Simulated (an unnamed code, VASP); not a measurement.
# TaS2 (zigzag TaS2 ribbon N=3 bare edges) in two plane-wave programs, part 2 of 2

Aim: how closely do two programs agree when they are given the same cell, functional and k mesh? Of the first pair: The structure shown is the start of the unnamed-code relaxation below; VASP solves that cell, so the two are compared at the walk's first step.

VASP 6.6.1 and the unnamed code.

So far: Starting point; the unnamed code: relaxation, PBE.

## 3. VASP: single point, PBE, start cell, pair 1

Level of this step: PBE, spin-polarised from a ferromagnetic start; plane waves and PAW (Ta_pv, S) (VASP).

The same cell, functional, mesh and smearing now go to VASP, with its own data sets.

Lines of VASP's logs that name or quote its potential files are left out.

Input file INCAR:

```
SYSTEM = TaS2
PREC = Accurate
ENCUT = 400
EDIFF = 1E-06
NELM = 200
ISMEAR = -1
SIGMA = 0.05
LREAL = .FALSE.
ALGO = Normal
GGA = PE
NBANDS = 49
ISPIN = 2
MAGMOM = -0.05 0.02 0.03 0.02 0.02 -0 -0 0.34 0.34
LASPH = .TRUE.
LMAXMIX = 4
LORBIT = 11
LWAVE = .FALSE.
LCHARG = .FALSE.
ISIF = 2
GGA_COMPAT = .FALSE.
KPAR = 2
```

Input file POSCAR:

```
TaS2
1.0
   13.7490000000      0.0000000000      0.0000000000
    0.0000000000     10.1400000000      0.0000000000
    0.0000000000      0.0000000000      3.3400000000
Ta S
3 6
Direct
    0.2545639683      0.5000000000      0.0000000000
    0.6753254782      0.5000000000      0.0000000000
    0.4649447233      0.5000000000      0.5000000000
    0.5350716416      0.6548323471      0.0000000000
    0.5350716416      0.3451676529      0.0000000000
    0.3246908866      0.6548323471      0.5000000000
    0.3246908866      0.3451676529      0.5000000000
    0.7454523965      0.6548323471      0.5000000000
    0.7454523965      0.3451676529      0.5000000000
```

Input file KPOINTS:

```
Automatic mesh
0
Gamma
1 1 24
0 0 0
```

PAW data sets: Ta_pv and S (PBE family, release 64).

Command:

```
> mpirun -np 2 vasp_std
```

Numbers of over 12 decimals in the logs are rounded to 6 here.

The log of the run:

```text
[banner, memory and clock lines left out]
running    2 mpi-ranks, on    1 nodes
 distrk:  each k-point on    1 cores,    2 groups
 distr:  one band on    1 cores,    1 groups

 POSCAR found type information on POSCAR TaS
 POSCAR found :  2 types and       9 ions
 LDA part: xc-table for (Slater+PW92), standard interpolation
 POSCAR, INCAR and KPOINTS ok, starting setup
 FFT: planning ... GRIDC
 FFT: planning ... GRID_SOFT
 FFT: planning ... GRID
 WAVECAR not read
 entering main loop
       N       E                     dE             d eps       ncg     rms          rms(c)
DAV:   1     0.416127238013E+03    0.41613E+03   -0.27911E+04  3156   0.919E+02
DAV:   2    -0.298839361696E+02   -0.44601E+03   -0.43188E+03  3324   0.228E+02
DAV:   3    -0.721125944798E+02   -0.42229E+02   -0.41759E+02  3104   0.672E+01
DAV:   4    -0.733603706556E+02   -0.12478E+01   -0.12400E+01  3407   0.125E+01
DAV:   5    -0.733955736521E+02   -0.35203E-01   -0.35140E-01  3296   0.212E+00    0.304E+01
DAV:   6    -0.687752832560E+02    0.46203E+01   -0.61666E+01  3084   0.217E+01    0.187E+01
DAV:   7    -0.691672368231E+02   -0.39195E+00   -0.64482E+01  3463   0.184E+01    0.130E+01
DAV:   8    -0.659792531867E+02    0.31880E+01   -0.11151E+01  3219   0.926E+00    0.579E+00
DAV:   9    -0.654487713085E+02    0.53048E+00   -0.26705E+00  3140   0.555E+00    0.269E+00
DAV:  10    -0.654891257841E+02   -0.40354E-01   -0.22274E-01  3312   0.180E+00    0.146E+00
DAV:  11    -0.655412496268E+02   -0.52124E-01   -0.24612E-01  3182   0.147E+00    0.118E+00
DAV:  12    -0.655447443686E+02   -0.34947E-02   -0.20344E-01  3183   0.139E+00    0.668E-01
DAV:  13    -0.655340157197E+02    0.10729E-01   -0.41636E-02  3013   0.669E-01    0.687E-01
DAV:  14    -0.655257638598E+02    0.82519E-02   -0.61627E-03  3512   0.224E-01    0.610E-01
[...]
DAV:  32    -0.655753712919E+02    0.12491E-04   -0.87718E-05  3024   0.238E-02    0.136E-02
DAV:  33    -0.655753808224E+02   -0.95305E-05   -0.26386E-05  3028   0.104E-02    0.755E-03
DAV:  34    -0.655754178348E+02   -0.37012E-04   -0.12335E-05  2784   0.813E-03    0.481E-03
DAV:  35    -0.655754417238E+02   -0.23889E-04   -0.42000E-05  3047   0.849E-03    0.633E-03
DAV:  36    -0.655754517336E+02   -0.10010E-04   -0.24566E-06  2548   0.434E-03    0.493E-03
DAV:  37    -0.655754574075E+02   -0.56739E-05   -0.14668E-06  2277   0.311E-03    0.363E-03
DAV:  38    -0.655754588814E+02   -0.14739E-05   -0.31934E-07  2140   0.153E-03    0.307E-03
DAV:  39    -0.655754592075E+02   -0.32603E-06   -0.23622E-06  2160   0.185E-03
   1 F= -.65575459E+02 E0= -.65544018E+02  d E =-.628832E-01  mag=     1.0123
```

OUTCAR, selected parts (step 3):

```text
ion  position               nearest neighbor table
   1  0.255  0.500  0.000-   6 2.49   7 2.49   6 2.49   7 2.49   3 3.34   3 3.34
   2  0.675  0.500  0.000-   8 2.49   9 2.49   8 2.49   9 2.49   4 2.49   5 2.49   3 3.34   3 3.34

  LATTYP: Found a simple orthorhombic cell.
 ALAT       =     3.3400000000
 B/A-ratio  =     3.0359281437
 C/A-ratio  =     4.1164670659

 Subroutine GETGRP returns: Found  4 space group operations
 (whereof  4 operations were pure point group operations)

The static configuration has the point symmetry C_2v.

 Found     13 irreducible k-points:

   k-points           NKPTS =     13   k-points in BZ     NKDIM =     13   number of bands    NBANDS=     49

   dimension x,y,z NGX =    90 NGY =   70 NGZ =   24
   dimension x,y,z NGXF=   180 NGYF=  140 NGZF=   48

   ENCUT  =  400.0 eV  29.40 Ry    5.42 a.u.  22.42 16.54  5.45*2*pi/ulx,y,z

   NELECT =      69.0000    total number of electrons

 k-points in reciprocal lattice and weights: Automatic mesh
   0.00000000  0.00000000  0.00000000       0.042
   0.00000000  0.00000000  0.04166667       0.083
   0.00000000  0.00000000  0.08333333       0.083
   0.00000000  0.00000000  0.12500000       0.083
   0.00000000  0.00000000  0.16666667       0.083
   0.00000000  0.00000000  0.20833333       0.083
   0.00000000  0.00000000  0.25000000       0.083
   0.00000000  0.00000000  0.29166667       0.083
   0.00000000  0.00000000  0.33333333       0.083
   0.00000000  0.00000000  0.37500000       0.083
   0.00000000  0.00000000  0.41666667       0.083
   0.00000000  0.00000000  0.45833333       0.083
   0.00000000  0.00000000  0.50000000       0.042

 average (electrostatic) potential at core
       1 -45.0122       2 -44.6111       3 -44.6000       4 -92.6789       5 -92.6789
       6 -93.0913       7 -93.0913       8 -92.0981       9 -92.0981

 E-fermi :  -1.3475

 spin component 1
 k-point     1 :       0.0000    0.0000    0.0000
  band No.  band energies     occupation
    ...
     31      -2.6450      1.00000
     32      -2.3156      1.00000
     33      -2.1018      1.00000
     34      -1.8584      0.99996
     35      -1.3972      0.72979
     36      -1.2556      0.13729
     37      -0.7715      0.00001
     38      -0.7583      0.00001
     39       1.0444      0.00000
     40       1.3020      0.00000
    ...

 k-point     2 :       0.0000    0.0000    0.0417
  band No.  band energies     occupation
    ...
     31      -2.5788      1.00000
     32      -2.3865      1.00000
     33      -2.0378      1.00000
     34      -1.8645      0.99997
     35      -1.3824      0.66760
     36      -1.2732      0.18463
     37      -0.7712      0.00001
     38      -0.7343      0.00000
     39       1.0359      0.00000
     40       1.3037      0.00000
    ...

 k-point     3 :       0.0000    0.0000    0.0833
  band No.  band energies     occupation
    ...
     31      -2.5626      1.00000
     32      -2.4889      1.00000
     33      -1.8993      0.99998
     34      -1.8855      0.99998
     35      -1.3888      0.69546
     36      -1.2829      0.21532
     37      -0.8088      0.00002
     38      -0.6311      0.00000
     39       1.0184      0.00000
     40       1.3047      0.00000
    ...

 k-point     4 :       0.0000    0.0000    0.1250
  band No.  band energies     occupation
    ...
     31      -2.7968      1.00000
     32      -2.4511      1.00000
     33      -1.9204      0.99999
     34      -1.7528      0.99970
     35      -1.4809      0.93511
     36      -1.2332      0.09225
     37      -0.8563      0.00005
     38      -0.4857      0.00000
     39       1.0049      0.00000
     40       1.2967      0.00000
    ...

 k-point     5 :       0.0000    0.0000    0.1667
  band No.  band energies     occupation
    ...
     31      -2.9977      1.00000
     32      -2.4858      1.00000
     33      -1.9550      0.99999
     34      -1.6414      0.99721
     35      -1.6056      0.99430
     36      -1.2143      0.06506
     37      -0.8465      0.00004
     38      -0.3297      0.00000
     39       0.9954      0.00000
     40       1.2740      0.00000
    ...

 k-point     6 :       0.0000    0.0000    0.2083
  band No.  band energies     occupation
    ...
     31      -3.0064      1.00000
     32      -2.5891      1.00000
     33      -1.9707      1.00000
     34      -1.7404      0.99961
     35      -1.5883      0.99196
     36      -1.2572      0.14103
     37      -0.7205      0.00000
     38      -0.1913      0.00000
     39       0.9643      0.00000
     40       1.2409      0.00000
    ...

  Total       -3.6832654     -3.1453519     -7.3082421      0.0000000      0.0000000      0.0000000
  in kB      -12.6732516    -10.8224178    -25.1459457      0.0000000      0.0000000      0.0000000
  external PRESSURE =     -16.2138717 kB  Pullay stress =       0.0000000 kB

  energy-cutoff  :      400.00
  volume of cell :      465.65
      direct lattice vectors                 reciprocal lattice vectors
    13.749000000  0.000000000  0.000000000     0.072732562  0.000000000  0.000000000
     0.000000000 10.140000000  0.000000000     0.000000000  0.098619329  0.000000000
     0.000000000  0.000000000  3.340000000     0.000000000  0.000000000  0.299401198

 POSITION                                       TOTAL-FORCE (eV/Angst)
 -----------------------------------------------------------------------------------
      3.50000      5.07000      0.00000         3.098872      0.000000      0.000000
      9.28505      5.07000      0.00000         0.865816      0.000000      0.000000
      6.39253      5.07000      1.67000        -0.643255      0.000000      0.000000
      7.35670      6.64000      0.00000        -0.102210     -0.129143     -0.000000
      7.35670      3.50000      0.00000        -0.102210      0.129143      0.000000
      4.46417      6.64000      1.67000        -1.326557     -0.101133     -0.000000
      4.46417      3.50000      1.67000        -1.326557      0.101133      0.000000
     10.24922      6.64000      1.67000        -0.231949     -0.814343     -0.000000
     10.24922      3.50000      1.67000        -0.231949      0.814343      0.000000
 -----------------------------------------------------------------------------------
    total drift:                               -0.000973      0.000000     -0.000003

  FREE ENERGIE OF THE ION-ELECTRON SYSTEM (eV)
  ---------------------------------------------------
  free  energy   TOTEN  =       -65.5754592075 eV

  energy  without entropy=      -65.5125760007  energy(sigma->0) =      -65.54401760

 total charge
# of ion       s       p       d       tot
------------------------------------------
    1        0.290   6.096   2.322   8.708
    2        0.308   6.202   2.202   8.712
    3        0.290   6.198   2.288   8.775
    4        1.354   2.370   0.000   3.724
    5        1.354   2.370   0.000   3.724
    6        1.349   2.360   0.000   3.709
    7        1.349   2.360   0.000   3.709
    8        1.360   2.318   0.000   3.678
    9        1.360   2.318   0.000   3.678
--------------------------------------------------
tot          9.015  32.590   6.812  48.417

 magnetization (x)
# of ion       s       p       d       tot
------------------------------------------
    1        0.004   0.004   0.051   0.059
    2       -0.001   0.001   0.025   0.025
    3        0.001   0.003   0.053   0.057
    4        0.001   0.009   0.000   0.009
    5        0.001   0.009   0.000   0.009
    6        0.000   0.003   0.000   0.004
    7        0.000   0.003   0.000   0.004
    8        0.006   0.206   0.000   0.212
    9        0.006   0.206   0.000   0.212
--------------------------------------------------
tot          0.019   0.443   0.129   0.591

[... 6 further parts left out ...]
```

## 4. Side by side

Known differences besides the potentials themselves: VASP starts from the moments at which the unnamed code ended; the data sets hold 75 valence electrons in the unnamed code (on its default PAW (the set named soft_2) files) and 69 in VASP; the cutoff is 420 eV in the unnamed code and 400 eV in VASP. Total energies have different zeros and are not compared.

Forces (eV/Å; atoms numbered as in POSCAR):

```csv
atom,"unnamed code x, y, z","VASP x, y, z"
Ta1,"2.922, 0.000, 0.000","3.099, 0.000, 0.000"
Ta2,"0.928, 0.000, 0.000","0.866, 0.000, 0.000"
Ta3,"-0.662, 0.000, 0.000","-0.643, 0.000, 0.000"
S4,"-0.115, -0.131, 0.000","-0.102, -0.129, 0.000"
S5,"-0.115, 0.131, 0.000","-0.102, 0.129, 0.000"
S6,"-1.238, -0.051, 0.000","-1.327, -0.101, 0.000"
S7,"-1.238, 0.051, 0.000","-1.327, 0.101, 0.000"
S8,"-0.241, -0.858, 0.000","-0.232, -0.814, 0.000"
S9,"-0.241, 0.858, 0.000","-0.232, 0.814, 0.000"
```

The forces differ by 47 meV/Å r.m.s., which is 6.2 % of the r.m.s. force of 0.765 eV/Å (both taken over all components). Moments aren't recorded for both runs of this pair, so they may hold unlike magnetic states.

## 5. Other set-ups

Further runs change the set-up of one program: the unnamed code's method, potentials or start, or VASP's data sets, cutoff or form of LDA. The table gives that difference for each run.

```csv
run,r.m.s. force difference (meV/Å)
as above,47
VASP with the data sets Ta_sv_GW and S,99
```

## 6. The unnamed code: relaxation, PBE

This run makes the geometry at which the two programs are then compared. The cell compared in this pair holds 460.46 Å³, against 465.65 Å³ for the pair before.

The structure compared here is the end of the unnamed-code relaxation.

This is the run of step 2 again, met here at its other cell.

## 7. VASP: single point, PBE, cell relaxed in part, pair 2

The same cell, functional, mesh and smearing now go to VASP, with its own data sets.

Changes to INCAR since step 3:

```diff
@@ -2,3 +2,3 @@
 PREC = Accurate
-ENCUT = 400
+ENCUT = 500
 EDIFF = 1E-06
```

Input file POSCAR:

```
TaS2
1.0
   13.7490000000      0.0000000000      0.0000000000
    0.0000000000     10.1400000000      0.0000000000
    0.0000000000      0.0000000000      3.3028341965
Ta S
3 6
Direct
    0.2804987593      0.5000000000      0.0000000000
    0.6682878808      0.5000000000      0.0000000000
    0.4606622221      0.5000000000      0.5000000000
    0.5318415014      0.6573893424      0.0000000000
    0.5318415014      0.3426106576      0.0000000000
    0.3153106841      0.6680243090      0.5000000000
    0.3153106841      0.3319756910      0.5000000000
    0.7507553324      0.6370896669      0.5000000000
    0.7507553324      0.3629103331      0.5000000000
```

KPOINTS is that of step 3.

Command:

```
> mpirun -np 2 vasp_std
```

The log of the run:

```text
[... set-up lines as in an earlier step ...]
 entering main loop
       N       E                     dE             d eps       ncg     rms          rms(c)
DAV:   1     0.470071714113E+03    0.47007E+03   -0.30701E+04  3156   0.109E+03
DAV:   2    -0.235887772767E+02   -0.49366E+03   -0.47682E+03  3336   0.245E+02
DAV:   3    -0.710956713567E+02   -0.47507E+02   -0.46939E+02  3152   0.722E+01
DAV:   4    -0.724765392657E+02   -0.13809E+01   -0.13736E+01  3312   0.135E+01
[...]
DAV:  34    -0.664269197563E+02   -0.16258E-05   -0.55358E-07  2228   0.163E-03    0.695E-04
DAV:  35    -0.664269208388E+02   -0.10825E-05   -0.32582E-07  2163   0.124E-03    0.785E-04
DAV:  36    -0.664269215071E+02   -0.66832E-06   -0.14132E-07  2085   0.996E-04
   1 F= -.66426922E+02 E0= -.66409578E+02  d E =-.346880E-01  mag=     1.0862
```

From OUTCAR (step 7):

```text
  Total       -0.2311947      0.0898337     -0.0443830      0.0000000      0.0000000      0.0000000
  in kB       -0.8044382      0.3125747     -0.1544298      0.0000000      0.0000000      0.0000000
  external PRESSURE =      -0.2154311 kB  Pullay stress =       0.0000000 kB

 POSITION                                       TOTAL-FORCE (eV/Angst)
 -----------------------------------------------------------------------------------
      3.85658      5.07000      0.00000        -0.004512      0.000000      0.000000
      9.18829      5.07000      0.00000        -0.005385      0.000000      0.000000
      6.33364      5.07000      1.65142        -0.004414      0.000000      0.000000
      7.31229      6.66593      0.00000        -0.001830      0.004201      0.000000
      7.31229      3.47407      0.00000        -0.001830     -0.004201      0.000000
      4.33521      6.77377      1.65142         0.003452      0.010928      0.000000
      4.33521      3.36623      1.65142         0.003452     -0.010928     -0.000000
     10.32214      6.46009      1.65142         0.005533     -0.003508      0.000000
     10.32214      3.67991      1.65142         0.005533      0.003508      0.000000
 -----------------------------------------------------------------------------------
    total drift:                               -0.000299     -0.000000     -0.000001

  FREE ENERGIE OF THE ION-ELECTRON SYSTEM (eV)
  ---------------------------------------------------
  free  energy   TOTEN  =       -66.4269215071 eV

  energy  without entropy=      -66.3922335063  energy(sigma->0) =      -66.40957751

 magnetization (x)
# of ion       s       p       d       tot
------------------------------------------
    1       -0.002  -0.000  -0.065  -0.067
    2       -0.002   0.002   0.027   0.027
    3        0.001   0.001   0.032   0.034
    4        0.002   0.017   0.000   0.018
    5        0.002   0.017   0.000   0.018
    6        0.000   0.001   0.000   0.002
    7        0.000   0.001   0.000   0.002
    8        0.010   0.303   0.000   0.313
    9        0.010   0.303   0.000   0.313
--------------------------------------------------
tot          0.021   0.645  -0.007   0.660

[... 1 part as in an earlier step ...]

[... 2 further parts left out ...]
[key lines of the parts left out:]
E-fermi :  -1.2169
```

## 8. Differences

What differs besides the data sets and the points named for the pairs above, as far as they apply: the data sets hold 75 valence electrons in the unnamed code (on its default PAW (the set named soft_2) files) and 69 in VASP; the cutoff is 420 eV in the unnamed code and 500 eV in VASP; the unnamed code's pressure holds a Pulay correction, VASP's none; site moments are counted in spheres of each program's own size. Total energies have different zeros and are not compared.

Compared:

```csv
quantity,unnamed code,VASP,difference
pressure (GPa),0.00,-0.02,+0.02
total moment (μB),1.08,1.09,0.00
moment on S8 (μB),0.34,0.31,+0.03
moment on S9 (μB),0.34,0.31,+0.03
moment on Ta1 (μB),-0.05,-0.07,+0.02
```

The largest component of a force difference here is 10 meV/Å.

## 9. Results

| Quantity | Value |
| --- | --- |
| r.m.s. force difference (single point, PBE, start cell, pair 1) | 6.2 % of the r.m.s. force |
| difference in total moment (single point, PBE, cell relaxed in part, pair 2) | -0.0017 μB |

What this shows: The r.m.s. force difference is 6.2 % of the r.m.s. force (single point, PBE, start cell, pair 1), beyond the 3 % picked in this series as the mark of a large difference. The data sets hold unlike numbers of valence electrons (75 in the unnamed code and 69 in VASP), so part of the differences may come from the potentials. Single point, PBE, start cell, pair 1, VASP with the data sets Ta_sv_GW and S: r.m.s. force difference goes from 47 to 99 meV/Å. Such differences can come from data sets, numerical settings and the points named under the comparisons, not from the functional's error against experiment.

[Lines on the potential files, build, host, timing and source positions are cut from VASP's logs without a mark.]

[Logs are printed without paths, hosts, clocks, repeated set-up lines and the standing remarks that a program may print on its own settings, such as how far it seeks lower states.]

[Hosts, paths, dates, database ids (printed as entryN), source tags and the programs' standing remarks are cut or masked in the printed files.]

[VASP runs that did not converge can be left out without a line of their own.]
